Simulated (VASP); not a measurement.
```
CELL_PARAMETERS angstrom
      4.96676     0.00000     0.00000
      0.00000     7.02406     0.00000
      0.00000     0.00000    30.19215
ATOMIC_POSITIONS crystal
  Rb 0.00000 0.00000 0.29437
  Rb 0.50000 0.50000 0.37662
  Rb 0.00000 0.00000 0.45887
  Rb 0.50000 0.50000 0.54113
  Rb 0.00000 0.00000 0.62338
  Rb 0.50000 0.50000 0.70563
  Br 0.50000 0.00000 0.37662
  Br 0.00000 0.50000 0.29437
  Br 0.50000 0.00000 0.54113
  Br 0.00000 0.50000 0.45887
  Br 0.50000 0.00000 0.70563
  Br 0.00000 0.50000 0.62338
```

These are PBE GGA, VASP's PBE PAW potentials (set 64) (plane waves; VASP) values and carry that method's errors. Run with PREC = Normal, EDIFF = 1E-5, 400 eV cut-off, 4×3×1 Γ-centred mesh, Gaussian smearing of 0.050 eV, potentials Rb_sv Br.

Q: The ions are relaxed. Which structure does the run end with?

A: 
```
CELL_PARAMETERS angstrom
      4.96676     0.00000     0.00000
      0.00000     7.02406     0.00000
      0.00000     0.00000    30.19215
ATOMIC_POSITIONS crystal
  Rb 0.00000 0.00000 0.29787
  Rb 0.50000 0.50000 0.37364
  Rb 0.00000 0.00000 0.45918
  Rb 0.50000 0.50000 0.54082
  Rb 0.00000 0.00000 0.62636
  Rb 0.50000 0.50000 0.70213
  Br 0.50000 0.00000 0.37442
  Br 0.00000 0.50000 0.29577
  Br 0.50000 0.00000 0.54054
  Br 0.00000 0.50000 0.45946
  Br 0.50000 0.00000 0.70423
  Br 0.00000 0.50000 0.62558
```

Q: How much energy does the relaxation gain?

A: The energy (σ→0) changes by -3.6 meV/atom, in 8 ionic steps.

The cell is a thin slab with vacuum, built from RbBr (rock salt): (110) face.
